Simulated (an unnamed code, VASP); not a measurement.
**Pt (Pt(111) film of 2 layers): VASP beside the unnamed code**

Aim: how closely do two programs agree when they are given the same cell, functional and k mesh? The cell is taken from a series of runs on this material, whose earlier steps may have relaxed, scaled, displaced or heated it; both programs get it as it stands.

Main program and level: unnamed code; plane waves, with VASP 6.6.1 beside it; LDA.

## 1. Starting point

The cell holds 2 atoms: 2 Pt. Its edges and angles: a = 2.640 Å, b = 2.640 Å, c = 28.326 Å, α = 90.0°, β = 90.0°, γ = 120.0°. It derives from Pt. Vacuum lies along c.

## 2. The unnamed code: zone-centre phonons, LDA

The unnamed code runs on its default PAW (the set named soft_2) files.

Second derivatives magnify differences that forces hide, and they need a tight electronic threshold.

input.yaml

```yaml
crystal:
  lattice:
    - [2.6397849643, 0.0, 0.0]
    - [-1.3198924822, 2.2861208396, 0.0]
    - [0.0, 0.0, 28.3264248055]
  atoms:
    - { symbol: Pt, position: [0.0, 0.0, 0.1927878955] }
    - { symbol: Pt, position: [0.3333333333, 0.6666666667, 0.2754395667] }
  periodic: [true, true, false]
kpoints:
  mp_grid: { grid: [8, 8, 1] }
hamiltonian:
  xc: lda
scf:
  occupations: { method: methfessel_paxton, width: 0.2 }
output:
  eigenvalues: true
phonons:
  method: dfpt
  qmesh: [2, 2, 1]
  temperatures: { t_max: 1000, t_step: 50 }
  qpath:
    path:
      - [0.0, 0.0, 0.0]
      - [0.5, 0.0, 0.0]
      - [0.33333333, 0.33333333, 0.0]
      - [0.0, 0.0, 0.0]
    npoints: 10
```

The run is started by

```console
$ dft run input.yaml --threads 4 --pin off --max-ram 16384MiB --backend cpu --events-out ev --progress --plain --runs-dir out
```

Numbers of over 12 decimals in the logs are rounded to 6 here.

The program printed:

```text
Warning: crystal.symmetry: narrowed to the stabiliser of the run's FFT grids — unitary ops 12 → 6. A phonons.method: dfpt run fills in the rows of the dynamical matrix that it does not solve by its symmetry operations, which is exact only for operations that map its FFT grids onto themselves: filled in by any other, the frequencies could depend on the order in which like atoms are typed, or, by more than the grids' own error, on where the crystal sits among the grids' points. Excluded: 6 operations. The run can therefore solve more perturbations, solve them on more k-points, or both, and cost more. [rest of the remark cut]
Engine: dft, aarch64-unknown-linux-gnu
Pseudopotentials: kind: paw
Pseudopotential: Pt, paw, valence charge 18, recommended cutoff 420 eV (normal), Pt.paw
Functional definition: SPW92
  exchange = slater_x
  correlation = pw_c
Crystal: 2 atoms, lattice volume = 170.946 Å³
Basis set: ecut = 420 eV, 3425 PW (Γ), exchange–correlation on 36×36×384 points (8 copies of the dense FFT grid, shifted against one another)
Bands: 22, of which v1, the nominal top of the filled ones, is band 18 counted from 1 (17 counted from 0)
Symmetry: 12 space group operations
k-points: 10 of 64 (irreducible under 6 space group operations, time reversal used)
Non-local potential: Pt, projectors of the file, l = 0: 3, l = 1: 2, l = 2: 2, l = 3: 1
PAW form: soft (Blöchl's): semilocal exchange-correlation on the pseudo side does not see the compensation charge
PAW frozen core: Pt, regenerated for the run's functional, and the local potential with it (the file was generated under x = pbe(κ = 0.804, μ = 0.219515), c = pbe(β = 0.066725))
PAW one-centre angular grid: Pt, 590 points (default); XC on 64 Gauss nodes
Initial density: superposition of atomic densities (neutral atoms: chi_scale 0, normalization atom), corrected by the library's trained network
Initial wavefunctions: pseudopotential atomic-orbital guess
Functional: x = slater, c = lda
SCF iter   1: F=—  HF=-24488.498086 eV  |F-HF|=—  |Δ(HF+E_count)|=         —  Δρ=2.71e-3  dr2=1.49e-2  ethr=1.77e-3  ⟨swp⟩=12.7  Hψ=1843  notcnv=0
preconditioner: auto → LDOS  [metal: Δε(μ)=0.091 eV  Ē_g=7.858 eV  σ=0.200 eV  W_gap=0.37  n_scr=18 (ndim 8)  ℏωp=12.7 eV  f_vac=0.770  D(μ)=3.86/eV (n_scr^D=18)  β→1.0]
SCF iter   2: F=—  HF=-24488.502741 eV  |F-HF|=—  |Δ(HF+E_count)|=   4.66e-3  S|Δr|=    0.00e0  Δρ=1.95e-3  dr2=1.86e-2  ethr=4.13e-5  ⟨swp⟩=4.5  Hψ=731  notcnv=0
SCF iter   3: F=—  HF=-24488.500145 eV  |F-HF|=—  |Δ(HF+E_count)|=   2.60e-3  S|Δr|=    0.00e0  Δρ=6.34e-4  dr2=3.07e-3  ethr=4.13e-5  ⟨swp⟩=3.0  Hψ=432  notcnv=0
SCF iter   4: F=—  HF=-24488.499642 eV  |F-HF|=—  |Δ(HF+E_count)|=   5.04e-4  S|Δr|=    0.00e0  Δρ=2.39e-4  dr2=1.38e-4  ethr=8.53e-6  ⟨swp⟩=3.6  Hψ=514  notcnv=0
SCF iter   5: F=—  HF=-24488.499621 eV  |F-HF|=—  |Δ(HF+E_count)|=   2.09e-5  S|Δr|=    0.00e0  Δρ=5.37e-5  dr2=4.26e-6  ethr=3.83e-7  ⟨swp⟩=3.3  Hψ=513  notcnv=0
SCF iter   6: F=—  HF=-24488.499624 eV  |F-HF|=—  |Δ(HF+E_count)|=   3.02e-6  S|Δr|=    0.00e0  Δρ=1.33e-5  dr2=1.61e-7  ethr=1.18e-8  ⟨swp⟩=4.0  Hψ=578  notcnv=0
SCF iter   7: F=—  HF=-24488.499627 eV  |F-HF|=—  |Δ(HF+E_count)|=   3.01e-6  S|Δr|=    0.00e0  Δρ=4.82e-6  dr2=1.59e-8  ethr=4.47e-10  ⟨swp⟩=4.1  Hψ=612  notcnv=0
SCF iter   8: F=—  HF=-24488.499627 eV  |F-HF|=—  |Δ(HF+E_count)|=   1.49e-8  S|Δr|=    0.00e0  Δρ=1.16e-6  dr2=1.50e-9  ethr=4.41e-11  ⟨swp⟩=3.8  Hψ=554  notcnv=0
SCF iter   9: F=—  HF=-24488.499627 eV  |F-HF|=—  |Δ(HF+E_count)|=   1.19e-8  S|Δr|=    0.00e0  Δρ=4.55e-7  dr2=1.66e-10  ethr=4.16e-12  ⟨swp⟩=3.9  Hψ=557  notcnv=0
SCF iter  10: F=-24488.499627 eV  HF=-24488.499627 eV  |F-HF|=5.82e-11  |Δ(HF+E_count)|=  1.53e-10  S|Δr|=    0.00e0  Δρ=5.13e-8  dr2=1.98e-12  ethr=1.00e-12  ⟨swp⟩=15.7  Hψ=2338  notcnv=0
SCF 1 converged in 10 iterations: F = -24488.499627 eV  dr2 = 1.98e-12
  greatest PAW one-centre occupation: 1.000 electrons in one spin orbital (limit 2), on the Pt atom at site 1 (counted from 0), in its partial waves of l = 0
NSCF: frozen V_eff on 10 k-points
WARN: eigensolver did not converge (k=0): 1 band(s) unlocked after 2 eigensolves, warm-restarted (20 sweeps on the last) at ethr=1.55e-12 eV (storage-precision floor; scheduled 1.00e-12 eV) (lowest unlocked band 21, counted from 0; max residual 9.71e-4 eV among the unlocked bands, 9.71e-4 eV over every band; other slots of this pass that fall short are told together in one closing line; warning suppressed until the next SCF loop or pass starts)
WARN: eigensolver did not converge in 6 slots of this pass, the one above among them; of largest residual over every band (k=0): 1 band(s) unlocked (lowest unlocked band 21, counted from 0; max residual 9.71e-4 eV among the unlocked bands, 9.71e-4 eV over every band); of lowest unlocked band (k=0): band 21
NSCF: frozen V_eff on 21 k-points
DFPT response loops at q = (0, 0, 0) (fractional): preconditioner auto → none (partly filled bands, converged f_vac=0.773); β = 0.50; Broyden in place of MSR1
NSCF: frozen V_eff on 42 k-points
DFPT response loops at q = (0, -0.5, 0) (fractional): mixed as the last ones told, above
SCF converged after 10 iterations
Stability not checked: this state was not tested for a lower state beside it, because cold or Methfessel-Paxton smearing, or corrected tetrahedra, fill the levels in a way that the test cannot read (fill_not_monotonic; see scf.lower_state_search)
Free energy (F): -24488.499627 eV
Harris-Foulkes:  -24488.499627 eV  (|F-HF|=5.82e-11)
Internal energy: -24488.493372 eV  (E = F + TS)
E sigma→0 (E₀):  -24488.498063 eV
Entropy (-TS):   -0.006254 eV (-3.127 meV/atom)
Fermi energy:    -5.833232 eV
--- Per-component energies (eV) ---
  E_band       = -1302.998046
  E_kinetic    = 1277.967095
  E_local      = -112751.281014  (includes V_loc(G=0)·N_el)
  E_nonlocal   = 414.587285
  E_hartree    = 55475.551435
  E_xc         = -519.965701
  E_vxc        = -604.401490  (∫ρ·V_xc dr)
  E_paw        = -18355.948322  (= ΣΔE_a)
  E_vpaw       = -590.973069  (= ΣTr[D̂ρ^β])
  E_aug_tail   = 0.000351  (compensation charges beyond the density's cutoff)
  E_ewald      = 49969.667761
  E_core_change = 0.927739  (= ΣΔE_core)
  E_smearing   = -0.006254  (= −TS)
  E_closure    = 0.000000  (closes the sum)
  Σ components = -24488.499627   (vs F -24488.499627, Δ=0.00e0)
--- Band table (eV; the first three rows and the last of 10) ---
  k-point 0: bands = [... 14 lower, -9.3718, -7.7514, -6.7591, -6.7591, -5.8804, -5.8804, -5.4617, -0.3488]
  k-point 1: bands = [... 14 lower, -8.8853, -8.3024, -7.3877, -6.9674, -6.3201, -5.8996, -3.5531, 0.0519]
  k-point 2: bands = [... 14 lower, -7.9163, -7.8971, -7.6188, -7.1146, -5.9988, -5.5733, -1.3554, 1.2171]
  k-point 9: bands = [... 14 lower, -8.7857, -7.4987, -6.5553, -6.2361, 0.0175, 0.0467, 1.5675, 2.2326]
--- Phonons (Γ-DFPT): 4 representative perturbations + reference (Σ response iterations 22) ---
  ASR residual: 3.248e-5 → 0.000e0 eV/Å²; symmetrization residual: 5.488e-5 eV/Å²
  The last average, over the group as it would stand without the narrowing to the FFT grids, took up to 6.939e-18 eV/Å² of the zone centre's force constants
  ASR residual per site (eV/Å²): 3.25e-5 3.25e-5
  Γ frequencies (cm⁻¹): 0.00 0.00 0.00 26.48 26.48 137.55
--- Phonons (arbitrary-q DFPT): 2 irreducible q on the 2×2×1 mesh ---
  q = [0.0000, 0.0000, 0.0000] (star 1, of the zone-centre solve; hermiticity 1.62e-5, symmetrization 2.51e-11, taken by the last average 1.31e-16): -0.00 -0.00 0.00 26.48 26.48 137.55
  q = [0.0000, -0.5000, 0.0000] (star 3, 6 solved perturbations on 21 of 64 k-point pairs; hermiticity 2.74e-6, symmetrization 2.98e-9, taken by the last average 1.33e-7): 47.95 84.54 123.65 131.73 188.88 204.05
  sum rule: each row above includes the acoustic sum rule's correction from the zone centre's row sums; it moved no ω² by more than (0.21 cm⁻¹)²
  mesh force constants: q→R imaginary residual 1.37e-17; ASR residual 3.248e-5 → 0.000e0 eV/Å²; symmetrization residual 7.105e-15 eV/Å²
  interpolated dispersion: 31 rows × 6 modes
  density of states and harmonic sums: on the 28×28×1 q-mesh, interpolated from the force constants of a 2×2×1 supercell (no non-analytic term)
  largest difference from the sums on the solved wave vectors: F 7.60e-2 eV, S 1.19e-4 and C_V 4.25e-5 eV/K
  zero-point energy: 0.042043 eV/cell   skipped modes (ω ≤ 0): 25, of them read as no rigid motion or as one in doubt: 22 (2.526e-1 modes/cell left out, lowest -22.49 cm⁻¹)   left out of the sums: 4.27e-2 of the cell's modes: C_V's classical limit lies that fraction below 3 k_B per atom; for a crystal, a wire or a layer, F and S can be off by more, and a phonons.interpolated_qmesh denser along its periods is the remedy for the sampling
```

Elapsed: 27 s, on 4 threads of Arm Neoverse V1, shared host; peak memory 0.62 GiB.

In the SCF lines HF is the Harris–Foulkes energy and dr2 the Hartree energy of the density residual, in eV; the loop may stop once dr2 is under the threshold and the program's other checks hold. Hψ counts applications of the Hamiltonian.

[end of part 1 of 2]

[Lines on the potential files, build, host, timing and source positions are cut from VASP's logs without a mark.]

[Logs are printed without paths, hosts, clocks, repeated set-up lines and the standing remarks that a program may print on its own settings, such as how far it seeks lower states.]

[Hosts, paths, dates, database ids (printed as entryN), source tags and the programs' standing remarks are cut or masked in the printed files.]

[VASP runs that did not converge can be left out without a line of their own.]
